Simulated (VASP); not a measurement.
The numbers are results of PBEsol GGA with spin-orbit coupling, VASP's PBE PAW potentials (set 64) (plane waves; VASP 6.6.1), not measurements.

The input files of a VASP run:

### KPOINTS_OPT
```
k-points along high-symmetry lines
8
Line-mode
Reciprocal
  0.000000   0.000000   0.000000 ! GAMMA
  0.000000   0.500000   0.000000 ! X

  0.000000   0.500000   0.000000 ! X
  0.500000   0.500000   0.000000 ! M

  0.500000   0.500000   0.000000 ! M
  0.000000   0.000000   0.000000 ! GAMMA

  0.000000   0.000000   0.000000 ! GAMMA
  0.500000   0.500000   0.500000 ! R

  0.500000   0.500000   0.500000 ! R
  0.000000   0.500000   0.000000 ! X

  0.500000   0.500000   0.500000 ! R
  0.500000   0.500000   0.000000 ! M
```

**INCAR**
```
ALGO = Normal
EDIFF = 1E-6
ENCUT = 400
GGA = PS
GGA_COMPAT = F
ISMEAR = 0
LASPH = T
LCHARG = F
LMAXMIX = 4
LREAL = F
LSORBIT = T
LWAVE = F
MAGMOM = 0 0 0 0 0 0
NELM = 100
PREC = Accurate
SIGMA = 0.05
SYSTEM = ZrRu
```

File POSCAR:
```
ZrRu
1
    3.2308148098     0.0000000000    -0.0000000000
    0.0000000000     3.2308148098     0.0000000000
   -0.0000000000     0.0000000000     3.2308148098
Zr Ru
1 1
Direct
  0.5000000000   0.5000000000   0.5000000000
  0.0000000000   0.0000000000   0.0000000000
```

File KPOINTS:
```
Automatic
0
G
 10 10 10
```

POTCAR, in this order: Zr_sv Ru_pv (PBE.64 set). Program: vasp_ncl.

The run wrote:

**OSZICAR**
```
       N       E                     dE             d eps       ncg     rms          rms(c)
DAV:   1     0.248888319492E+03    0.24889E+03   -0.12963E+04  3944   0.132E+03
DAV:   2    -0.762072059275E+01   -0.25651E+03   -0.24987E+03  4250   0.443E+02
DAV:   3    -0.212796763722E+02   -0.13659E+02   -0.13420E+02  6388   0.852E+01
DAV:   4    -0.217538943039E+02   -0.47422E+00   -0.47342E+00  4866   0.132E+01
DAV:   5    -0.217661606567E+02   -0.12266E-01   -0.12264E-01  5296   0.184E+00    0.190E+01
DAV:   6    -0.209292558517E+02    0.83690E+00   -0.19082E+00  4048   0.133E+01    0.713E+00
DAV:   7    -0.208736805654E+02    0.55575E-01   -0.13621E+00  4912   0.793E+00    0.413E+00
DAV:   8    -0.207297089674E+02    0.14397E+00   -0.57331E-01  4338   0.598E+00    0.107E+00
DAV:   9    -0.207312680204E+02   -0.15591E-02   -0.25299E-02  4548   0.144E+00    0.430E-01
DAV:  10    -0.207313581324E+02   -0.90112E-04   -0.78110E-04  5054   0.218E-01    0.129E-01
DAV:  11    -0.207312693459E+02    0.88787E-04   -0.11303E-04  5000   0.989E-02    0.278E-02
DAV:  12    -0.207312723143E+02   -0.29684E-05   -0.18350E-05  4760   0.413E-02    0.920E-03
DAV:  13    -0.207312721059E+02    0.20831E-06   -0.24285E-06  4112   0.131E-02
   1 F= -.20731272E+02 E0= -.20730839E+02  d E =-.865386E-03  mag=    -0.0000    -0.0000    -0.0000
       N       E                     dE             ncg
```

**OUTCAR**
```
------------------------ aborting loop because EDIFF is reached ----------------------------------------
  FORCE on cell =-STRESS in cart. coord.  units (eV):
  Direction    XX          YY          ZZ          XY          YZ          ZX
  --------------------------------------------------------------------------------------
  Total        0.0066022      0.0066022      0.0066022      0.0000000      0.0000000      0.0000000
  in kB        0.3136639      0.3136639      0.3136639      0.0000000      0.0000000      0.0000000
  external PRESSURE =       0.3136639 kB  Pullay stress =       0.0000000 kB
  volume of cell :       33.72
      direct lattice vectors                 reciprocal lattice vectors
     3.230814810  0.000000000  0.000000000     0.309519443  0.000000000  0.000000000
     0.000000000  3.230814810  0.000000000     0.000000000  0.309519443  0.000000000
     0.000000000  0.000000000  3.230814810     0.000000000  0.000000000  0.309519443
  FREE ENERGIE OF THE ION-ELECTRON SYSTEM (eV)
  ---------------------------------------------------
  free  energy   TOTEN  =       -20.7312721059 eV

  energy  without entropy=      -20.7304067198  energy(sigma->0) =      -20.73083941

 Ion:    1  E_soc:     -0.1459049

 Ion:    2  E_soc:     -0.2682351
```
(Selected blocks of OUTCAR.)

OUTCAR:
```
 val. band max:       11.3395424556   @ k =   0.5000   0.3000   0.0000

 cond. band min:      11.4666981259   @ k =   0.5000   0.5000   0.0000


 Fermi energy:        11.4503368214

 k-point     1 :       0.0000    0.0000    0.0000
  band No.  band energies     occupation
      1     -37.2512      1.00000
      2     -37.2512      1.00000
      3     -33.3109      1.00000
      4     -33.3109      1.00000
      5     -30.0322      1.00000
      6     -30.0322      1.00000
      7     -30.0322      1.00000
      8     -30.0322      1.00000
      9     -16.2718      1.00000
     10     -16.2718      1.00000
     11     -14.5342      1.00000
     12     -14.5342      1.00000
     13     -14.5342      1.00000
     14     -14.5342      1.00000
     15       4.6145      1.00000
     16       4.6145      1.00000
     17       6.4759      1.00000
     18       6.4759      1.00000
     19       6.4759      1.00000
     20       6.4759      1.00000
     21       9.7226      1.00000
     22       9.7226      1.00000
     23       9.7226      1.00000
     24       9.7226      1.00000
     25       9.9069      1.00000
     26       9.9069      1.00000
     27      13.2754      0.00000
     28      13.2754      0.00000
     29      13.2754      0.00000
     30      13.2754      0.00000
     31      16.4002      0.00000
     32      16.4002      0.00000
     33      16.4002      0.00000
     34      16.4038      0.00000

 k-point     2 :       0.1000    0.0000    0.0000
  band No.  band energies     occupation
      1     -37.2482      1.00000
      2     -37.2482      1.00000
      3     -33.3116      1.00000
      4     -33.3116      1.00000
      5     -30.0362      1.00000
      6     -30.0362      1.00000
      7     -30.0310      1.00000
      8     -30.0310      1.00000
      9     -16.2871      1.00000
     10     -16.2871      1.00000
     11     -14.5731      1.00000
     12     -14.5731      1.00000
     13     -14.5327      1.00000
     14     -14.5327      1.00000
...
```

The structure comes from a computed database's ZrRu entry (Pm-3m); how it stands against other phases isn't given here. It was relaxed first.
